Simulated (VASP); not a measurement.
These are PBEsol GGA, VASP's PBE PAW potentials (set 64) (plane waves; VASP 6.6.1) values and carry that method's errors. Each cell was relaxed at this level, without spin-orbit coupling.

Task: Which of these comes out without a gap?
(A) CuCl, F-43m (216)
(B) SiC, P6_3mc (186)
(C) Nb, Im-3m (229)
(D) BN, P6_3/mmc (194)

Result: C, Nb, Im-3m (229). The others have gaps of 1.91 eV (SiC, P6_3mc (186)), 4.19 eV (BN, P6_3/mmc (194)), 0.56 eV (CuCl, F-43m (216)).
